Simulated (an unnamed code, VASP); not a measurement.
# Cross-check of TaN (TaN strained to the junction's net) between VASP and the unnamed code

One calculation is typed for both programs; each brings its own data sets. How far apart do they land? The cell is generated by rule, not measured, and may not be a known phase. The structure shown is the end of the unnamed-code relaxation below.

Program: the unnamed code. Level of theory: plane waves, with VASP 6.6.1 beside it; PBE. Results are calculated unless marked as measured.

## (1) Starting point

It takes space group R-3m (No. 166, trigonal). Conventional cell: a = 3.173 Å, b = 3.173 Å, c = 7.495 Å, α = 90.00°, β = 90.00°, γ = 120.00°. Nearest to Ta lie 6 N at 2.22 Å. Nearest to N lie 6 Ta at 2.22 Å. Farther neighbours and most contacts between anions are not listed.

## (2) the unnamed code: relaxation, PBE

The unnamed code runs on its default PAW (the set named soft_2) files.

This run makes the geometry at which the two programs are then compared.

Contents of input.yaml:

```yaml
crystal:
  lattice:
    - [3.173, 0.0, 0.0]
    - [-1.5865, 2.7478986062, 0.0]
    - [0.0, 0.0, 7.5740681004]
  atoms:
    - { symbol: Ta, position: [0.0, 0.0, 0.0] }
    - { symbol: "N", position: [0.3333333333, 0.6666666667, 0.1666666667] }
    - { symbol: Ta, position: [0.6666666667, 0.3333333333, 0.3333333333] }
    - { symbol: "N", position: [0.0, 0.0, 0.5] }
    - { symbol: Ta, position: [0.3333333333, 0.6666666667, 0.6666666667] }
    - { symbol: "N", position: [0.6666666667, 0.3333333333, 0.8333333333] }
kpoints:
  mp_grid: { grid: [12, 12, 4] }
scf:
  occupations: { method: fermi_dirac, width: 0.1 }
  max_iter: 150
hamiltonian:
  xc: pbe
relax:
  f_tol: 0.01
  max_steps: 40
  cell: { fix: [a, b, angles] }
```

The run is started by

```
> dft run input.yaml --threads 4 --pin off --max-ram 12288MiB --backend cpu --events-out ev --progress --plain --runs-dir out
```

Numbers of over 12 decimals in the logs are rounded to 6 here.

The program printed:

```text
Engine: dft, aarch64-unknown-linux-gnu
Pseudopotentials: kind: paw
Pseudopotential: Ta, paw, valence charge 13, recommended cutoff 420 eV (normal), Ta.paw
Pseudopotential: N, paw, valence charge 5, recommended cutoff 420 eV (normal), N.paw
Functional definition: PBE
  parameter kappa = 0.804
  parameter beta = 0.066725
  exchange = pbe_x(kappa = kappa, mu = beta*pi^2/3)
  correlation = pbe_c(beta = beta)
Crystal: 6 atoms, lattice volume = 66.039 Å³
Basis set: ecut = 420 eV, 1273 PW (Γ), exchange–correlation on 48×48×108 points (8 copies of the dense FFT grid, shifted against one another)
Bands: 33, of which v1, the nominal top of the filled ones, is band 27 counted from 1 (26 counted from 0)
Symmetry: 36 space group operations
Space group: R-3m (ITA 166), of the structure as read, at distance tolerance 4.0e-5 Å
k-points: 69 of 576
Non-local potential: Ta, projectors of the file, l = 0: 3, l = 1: 2, l = 2: 2, l = 3: 1
Non-local potential: N, projectors of the file, l = 0: 2, l = 1: 2, l = 2: 1
PAW form: soft (Blöchl's): semilocal exchange-correlation on the pseudo side does not see the compensation charge
PAW one-centre angular grid: Ta, 590 points (default); XC on 64 Gauss nodes
PAW one-centre angular grid: N, 110 points (default); XC on 64 Gauss nodes
Initial density: superposition of atomic densities (neutral atoms: chi_scale 0, normalization atom), corrected by the library's trained network
Initial wavefunctions: pseudopotential atomic-orbital guess
Functional: x = pbe(κ = 0.804, μ = 0.219515), c = pbe(β = 0.066725)
SCF iter   1: F=—  HF=-30953.759135 eV  |F-HF|=—  |Δ(HF+E_count)|=         —  Δρ=1.83e-3  dr2=7.28e-4  ethr=1.77e-3  ⟨swp⟩=5.4  Hψ=20064  notcnv=0  defer=16
automatic band count: the SCF goes on with 39 bands, as 33 were too few: the levels above may hold too much charge
preconditioner: auto → Kerker (q_TF=auto, 2.638 Å⁻¹)  [metal: Δε(μ)=0.019 eV  Ē_g=10.684 eV  σ=0.100 eV  W_gap=0.05  n_scr=24 (ndim 8)  ℏωp=25.0 eV  f_vac=0.000  D(μ)=2.45/eV (n_scr^D=24)]
SCF iter   2: F=—  HF=-30953.759158 eV  |F-HF|=—  |Δ(HF+E_count)|=   2.37e-5  Δρ=1.09e-3  dr2=2.87e-4  ethr=1.35e-6  ⟨swp⟩=2.0  Hψ=5122  notcnv=0  defer=15
SCF iter   3: F=—  HF=-30953.759510 eV  |F-HF|=—  |Δ(HF+E_count)|=   3.51e-4  Δρ=1.69e-4  dr2=1.53e-5  ethr=5.32e-7  ⟨swp⟩=2.0  Hψ=3459  notcnv=0  defer=15
SCF iter   4: F=—  HF=-30953.759549 eV  |F-HF|=—  |Δ(HF+E_count)|=   3.96e-5  Δρ=7.66e-5  dr2=2.32e-6  ethr=2.83e-8  ⟨swp⟩=2.5  Hψ=3682  notcnv=0  defer=15
iter 5 did not close the SCF: its close was put off for the readings that it lacked (scf_convergence_deferred on its scf_iter line)
SCF iter   5: F=-30953.759550 eV  HF=-30953.759550 eV  |F-HF|=1.32e-8  |Δ(HF+E_count)|=   5.92e-7  Δρ=9.40e-6  dr2=3.01e-8  ethr=4.30e-9  ⟨swp⟩=3.0  Hψ=4965  notcnv=0  defer=15
SCF iter   6: F=-30953.759550 eV  HF=-30953.759550 eV  |F-HF|=2.95e-10  |Δ(HF+E_count)|=   1.67e-8  Δρ=1.25e-6  dr2=5.01e-10  ethr=5.57e-11  ⟨swp⟩=2.1  Hψ=8086  notcnv=0
SCF 1 converged in 6 iterations: F = -30953.759550 eV  dr2 = 5.01e-10
  greatest PAW one-centre occupation: 0.999 electrons in one spin orbital (limit 2), on the Ta atom at site 4 (counted from 0), in its partial waves of l = 0
relax step   1: F+E_penalty+E_count = -30953.75954992 eV  Δ(F+E_penalty+E_count) = +0.000e0 eV  max|allowed force component| = 1.031e-27 eV/Å  Δτ_max = 0.0000 Å  P = -6.642 GPa  Ω = 66.039 Å³  fix = [a, b, alpha, beta, gamma]  reactions: a -7.701, b -7.701 GPa  (6 SCF iters, dr2 threshold 1.00e-7 eV, accepted)
[...]
relax step   5: F+E_penalty+E_count = -30953.76935184 eV  Δ(F+E_penalty+E_count) = +1.964e-3 eV  max|allowed force component| = 2.237e-28 eV/Å  Δτ_max = 0.0000 Å  P = -3.432 GPa  Ω = 65.359 Å³  fix = [a, b, alpha, beta, gamma]  reactions: a -5.105, b -5.105 GPa  stress off target by 8.69e-2 GPa on what of the cell is left free  SCF on the basis re-selected at this cell (its energy is not comparable with the rows above)  (8 SCF iters)
[...]
relax step   6: F+E_penalty+E_count = -30953.76939410 eV  Δ(F+E_penalty+E_count) = -4.227e-5 eV  max|allowed force component| = 5.995e-27 eV/Å  Δτ_max = 0.0000 Å  P = -3.370 GPa  Ω = 65.346 Å³  energy of the carried Pulay correction = +3.882e-5 eV  fix = [a, b, alpha, beta, gamma]  reactions: a -5.055, b -5.055 GPa  (6 SCF iters, dr2 threshold 1.89e-8 eV, accepted)
[...]
relax step   7: F+E_penalty+E_count = -30953.76935454 eV  Δ(F+E_penalty+E_count) = +3.956e-5 eV  max|allowed force component| = 8.738e-28 eV/Å  Δτ_max = 0.0000 Å  P = -3.370 GPa  Ω = 65.346 Å³  fix = [a, b, alpha, beta, gamma]  reactions: a -5.055, b -5.055 GPa  stress off target by 1.51e-3 GPa on what of the cell is left free  SCF on the basis re-selected at this cell (its energy is not comparable with the rows above)  (7 SCF iters)
basis re-selected at this cell: Δ(F+E_penalty+E_count) = +3.956e-5 eV, ΔP = -0.001 GPa vs the last step (what re-selecting the basis moved, of the pressure what is left beyond the Pulay correction that the steps carried, after the strain that the cell walked since its last selection, with what the two solves' SCF thresholds leave and, on support functions, any second-order correction that the steps lacked; it is no m [...]
SCF converged after 7 iterations
Free energy (F): -30953.769355 eV
Harris-Foulkes:  -30953.769355 eV  (|F-HF|=1.09e-11)
Internal energy: -30953.687895 eV  (E = F + TS)
E sigma→0 (E₀):  -30953.728625 eV
Entropy (-TS):   -0.081459 eV (-13.577 meV/atom)
Fermi energy:    21.141473 eV
--- Per-component energies (eV) ---
  E_band       = -159.710086
  E_kinetic    = 1498.797690
  E_local      = -1798.267785  (includes V_loc(G=0)·N_el)
  E_nonlocal   = 179.015548
  E_hartree    = 602.164938
  E_xc         = -839.140525
  E_vxc        = -846.295216  (∫ρ·V_xc dr)
  E_paw        = -25572.288953  (= ΣΔE_a)
  E_vpaw       = -397.290809  (= ΣTr[D̂ρ^β])
  E_aug_tail   = 0.000608  (compensation charges beyond the density's cutoff)
  E_ewald      = -5023.969416
  E_smearing   = -0.081459  (= −TS)
  E_closure    = 0.000000  (closes the sum)
  Σ components = -30953.769355   (vs F -30953.769355, Δ=0.00e0)
--- Forces (eV/Å), atoms counted from 1 ---
  atom   1  Ta    -0.00000000     0.00000000     0.00000000
  atom   2  N      0.00000000     0.00000000     0.00000000
  atom   3  Ta    -0.00000000     0.00000000     0.00000000
  atom   4  N      0.00000000     0.00000000     0.00000000
  atom   5  Ta    -0.00000000     0.00000000     0.00000000
  atom   6  N      0.00000000    -0.00000000    -0.00000000
  max |Σ_I F_I| component: 3.09e-27 eV/Å
--- Stress (GPa, compression-positive) ---
       -5.054830       0.000000      -0.000000
        0.000000      -5.054830       0.000000
       -0.000000       0.000000      -0.001506
  P = ⅓ Tr σ = -3.3704 GPa (-33.704 kbar)
--- Relaxed structure (5 steps of the walk, 5 accepted, 2 SCFs on fresh bases) ---
  F+E_penalty+E_count = -30953.76935454 eV   max|allowed force component| = 8.738e-28 eV/Å   (the final SCF, on the basis selected at the relaxed cell)
  cell:  # Å, volume = 65.3460 Å³
    - [3.173000, 0, 0]
    - [-1.586500, 2.747899, 0]
    - [0, 0, 7.494592]
  atoms:
    - { symbol: Ta, position: [0, 0, 0] }
    - { symbol: N, position: [0.333333, 0.666667, 0.166667] }
    - { symbol: Ta, position: [0.666667, 0.333333, 0.333333] }
    - { symbol: N, position: [0, 0, 0.5] }
    - { symbol: Ta, position: [0.333333, 0.666667, 0.666667] }
    - { symbol: N, position: [0.666667, 0.333333, 0.833333] }
```

Wall time 25 s (4 threads of Arm Neoverse N1, shared host); peak memory 0.47 GiB.

## (3) VASP: single point, PBE

The same cell, functional, mesh and smearing now go to VASP, with its own data sets.

Lines of VASP's logs that name or quote its potential files are left out.

Contents of INCAR:

```
SYSTEM = TaN
PREC = Accurate
ENCUT = 600
EDIFF = 1E-06
NELM = 120
ISMEAR = -1
SIGMA = 0.1
LREAL = .FALSE.
ALGO = Normal
GGA = PE
NBANDS = 30
LASPH = .TRUE.
LORBIT = 11
LWAVE = .FALSE.
LCHARG = .FALSE.
ISIF = 2
GGA_COMPAT = .FALSE.
KPAR = 2
```

Contents of POSCAR:

```
TaN
1.0
    3.1730000000      0.0000000000      0.0000000000
   -1.5865000000      2.7478986062      0.0000000000
    0.0000000000      0.0000000000      7.4945919449
Ta N
3 3
Direct
    0.0000000000      0.0000000000      0.0000000000
    0.6666666667      0.3333333333      0.3333333333
    0.3333333333      0.6666666667      0.6666666667
    0.3333333333      0.6666666667      0.1666666667
    0.0000000000      0.0000000000      0.5000000000
    0.6666666667      0.3333333333      0.8333333333
```

Contents of KPOINTS:

```
Automatic mesh
0
Gamma
12 12 4
0 0 0
```

The projector-augmented-wave data sets are Ta_pv and N (PBE family, release 64).

The run is started by

```
> mpirun -np 2 vasp_std
```

The program printed:

```text
[banner, memory and clock lines left out]
running    2 mpi-ranks, on    1 nodes
 distrk:  each k-point on    1 cores,    2 groups
 distr:  one band on    1 cores,    1 groups

 POSCAR found type information on POSCAR TaN
 POSCAR found :  2 types and       6 ions
 LDA part: xc-table for (Slater+PW92), standard interpolation
 POSCAR, INCAR and KPOINTS ok, starting setup
 FFT: planning ... GRIDC
 FFT: planning ... GRID_SOFT
 FFT: planning ... GRID
 WAVECAR not read
 entering main loop
       N       E                     dE             d eps       ncg     rms          rms(c)
DAV:   1     0.478895151003E+03    0.47890E+03   -0.28629E+04  4140   0.188E+03
DAV:   2    -0.421694108058E+02   -0.52106E+03   -0.50439E+03  4728   0.518E+02
DAV:   3    -0.737742927066E+02   -0.31605E+02   -0.30767E+02  5176   0.119E+02
DAV:   4    -0.745884615326E+02   -0.81417E+00   -0.79733E+00  5416   0.171E+01
DAV:   5    -0.746058614883E+02   -0.17400E-01   -0.17334E-01  5270   0.189E+00    0.396E+01
DAV:   6    -0.657922278697E+02    0.88136E+01   -0.53313E+01  5274   0.405E+01    0.176E+01
DAV:   7    -0.655703223999E+02    0.22191E+00   -0.25570E+00  4940   0.897E+00    0.913E+00
DAV:   8    -0.655194640221E+02    0.50858E-01   -0.28162E-01  5002   0.360E+00    0.803E-01
DAV:   9    -0.655078659743E+02    0.11598E-01   -0.64099E-02  5116   0.119E+00    0.226E-01
DAV:  10    -0.655079717837E+02   -0.10581E-03   -0.55850E-03  5318   0.549E-01    0.113E-01
DAV:  11    -0.655076898911E+02    0.28189E-03   -0.97683E-04  5196   0.177E-01    0.265E-02
DAV:  12    -0.655076865129E+02    0.33782E-05   -0.11492E-04  5456   0.594E-02    0.494E-03
DAV:  13    -0.655076862115E+02    0.30136E-06   -0.21772E-06  3908   0.940E-03
   1 F= -.65507686E+02 E0= -.65466817E+02  d E =-.817386E-01
```

OUTCAR, selected parts (step 3):

```text
ion  position               nearest neighbor table
   1  0.000  0.000  0.000-   4 2.22   6 2.22   4 2.22   6 2.22   6 2.22   4 2.22   2 3.10   3 3.10
                             3 3.10   2 3.10   3 3.10   2 3.10
   2  0.667  0.333  0.333-   4 2.22   4 2.22   5 2.22   4 2.22   5 2.22   5 2.22   1 3.10   1 3.10
                             1 3.10   3 3.10   3 3.10   3 3.10
   3  0.333  0.667  0.667-   6 2.22   6 2.22   5 2.22   6 2.22   5 2.22   5 2.22   1 3.10   1 3.10
                             1 3.10   2 3.10   2 3.10   2 3.10
   4  0.333  0.667  0.167-   2 2.22   2 2.22   1 2.22   2 2.22   1 2.22   1 2.22
   5  0.000  0.000  0.500-   2 2.22   3 2.22   3 2.22   2 2.22   2 2.22   3 2.22
   6  0.667  0.333  0.833-   3 2.22   3 2.22   1 2.22   3 2.22   1 2.22   1 2.22

  LATTYP: Found a hexagonal cell.
 ALAT       =     3.1730000000
 C/A-ratio  =     2.3619892672

 Subroutine GETGRP returns: Found 12 space group operations
 (whereof 12 operations were pure point group operations)

The static configuration has the point symmetry D_3d.

 Found     69 irreducible k-points:

   k-points           NKPTS =     69   k-points in BZ     NKDIM =     69   number of bands    NBANDS=     30

   dimension x,y,z NGX =    28 NGY =   28 NGZ =   60
   dimension x,y,z NGXF=    56 NGYF=   56 NGZF=  120

   ENCUT  =  600.0 eV  44.10 Ry    6.64 a.u.   6.34  6.34 14.97*2*pi/ulx,y,z

   NELECT =      48.0000    total number of electrons

 k-points in reciprocal lattice and weights: Automatic mesh
   0.00000000  0.00000000  0.00000000       0.002
   0.08333333  0.00000000  0.00000000       0.010
   0.16666667  0.00000000  0.00000000       0.010
   0.25000000  0.00000000  0.00000000       0.010
   0.33333333  0.00000000  0.00000000       0.010
   0.41666667  0.00000000  0.00000000       0.010
   0.50000000  0.00000000  0.00000000       0.005
   0.08333333  0.08333333  0.00000000       0.010
   0.16666667  0.08333333  0.00000000       0.021
[...]
0.33333333  0.25000000  0.50000000       0.021
   0.33333333  0.33333333  0.50000000       0.003

 average (electrostatic) potential at core
       1 -35.1631       2 -35.1631       3 -35.1631       4 -61.4694       5 -61.4694
       6 -61.4694

 E-fermi :   9.2644

 k-point     1 :       0.0000    0.0000    0.0000
  band No.  band energies     occupation
    ...
     24       7.5823      2.00000
     25       9.2697      0.97369
     26       9.2697      0.97369
     27       9.3515      0.59026
     28       9.3515      0.59026
     29       9.8952      0.00364
     30       9.8952      0.00364

 k-point     2 :       0.0833    0.0000    0.0000
  band No.  band energies     occupation
    ...
     22       7.2308      2.00000
     23       7.4314      2.00000
     24       7.8696      2.00000
     25       8.3751      1.99973
     26       9.0057      1.86000
     27       9.4701      0.22662
     28       9.6714      0.03359
     29      10.0553      0.00073
     30      10.4018      0.00002

 k-point     3 :       0.1667    0.0000    0.0000
  band No.  band energies     occupation
    ...
     23       7.3700      2.00000
     24       8.1918      1.99996
     25       8.5487      1.99844
     26       9.2203      1.21678
     27       9.3463      0.61176
     28      10.5125      0.00001
     29      11.1597      0.00000
     30      11.1965      0.00000

  Total       -1.8060474     -1.8060474      0.2504338      0.0000000      0.0000000      0.0000000
  in kB      -44.2813620    -44.2813620      6.1402320      0.0000000      0.0000000      0.0000000
  external PRESSURE =     -27.4741640 kB  Pullay stress =       0.0000000 kB

  energy-cutoff  :      600.00
  volume of cell :       65.35
      direct lattice vectors                 reciprocal lattice vectors
     3.173000000  0.000000000  0.000000000     0.315159155  0.181957223  0.000000000
    -1.586500000  2.747898606  0.000000000     0.000000000  0.363914446  0.000000000
     0.000000000  0.000000000  7.494591945     0.000000000  0.000000000  0.133429546

 POSITION                                       TOTAL-FORCE (eV/Angst)
 -----------------------------------------------------------------------------------
      0.00000      0.00000      0.00000         0.000000      0.000000     -0.000000
      1.58650      0.91597      2.49820         0.000000      0.000000      0.000000
     -0.00000      1.83193      4.99639         0.000000      0.000000     -0.000000
     -0.00000      1.83193      1.24910        -0.000000      0.000000     -0.000000
      0.00000      0.00000      3.74730        -0.000000      0.000000     -0.000000
      1.58650      0.91597      6.24549         0.000000     -0.000000     -0.000000
 -----------------------------------------------------------------------------------
    total drift:                               -0.000000      0.000000      0.000000

  FREE ENERGIE OF THE ION-ELECTRON SYSTEM (eV)
  ---------------------------------------------------
  free  energy   TOTEN  =       -65.5076862115 eV

  energy  without entropy=      -65.4259475948  energy(sigma->0) =      -65.46681690

 total charge
# of ion       s       p       d       tot
------------------------------------------
    1        0.268   6.208   2.415   8.891
    2        0.268   6.208   2.415   8.891
    3        0.268   6.208   2.415   8.891
    4        1.225   2.514   0.000   3.739
    5        1.225   2.514   0.000   3.739
    6        1.225   2.514   0.000   3.739
--------------------------------------------------
tot          4.480  26.165   7.244  37.889

[... 3 further parts left out ...]
```

The run ends at a pressure of -2.75 GPa.

## (4) Differences

Known differences besides the potentials themselves: the data sets hold 54 valence electrons in the unnamed code (on its default PAW (the set named soft_2) files) and 48 in VASP; the cutoff is 420 eV in the unnamed code and 600 eV in VASP; the unnamed code's pressure holds a Pulay correction, VASP's none. Total energies have different zeros and are not compared.

Compared:

| quantity | unnamed code | VASP | difference |
| --- | --- | --- | --- |
| pressure (GPa) | -3.37 | -2.75 | -0.62 |

## (5) Outcome

- difference in pressure (single point, PBE): -0.62 GPa

What this shows: The difference in pressure is -0.62 GPa (single point, PBE), within the 1 GPa picked in this series as the mark of a large difference. The data sets hold unlike numbers of valence electrons (54 in the unnamed code and 48 in VASP), so part of the differences may come from the potentials. How closely two codes agree says nothing of how well the functional describes the real material.

[Lines on the potential files, build, host, timing and source positions are cut from VASP's logs without a mark.]

[Logs are printed without paths, hosts, clocks, repeated set-up lines and the standing remarks that a program may print on its own settings, such as how far it seeks lower states.]

[Hosts, paths, dates, database ids (printed as entryN), source tags and the programs' standing remarks are cut or masked in the printed files.]

[VASP runs that did not converge can be left out without a line of their own.]
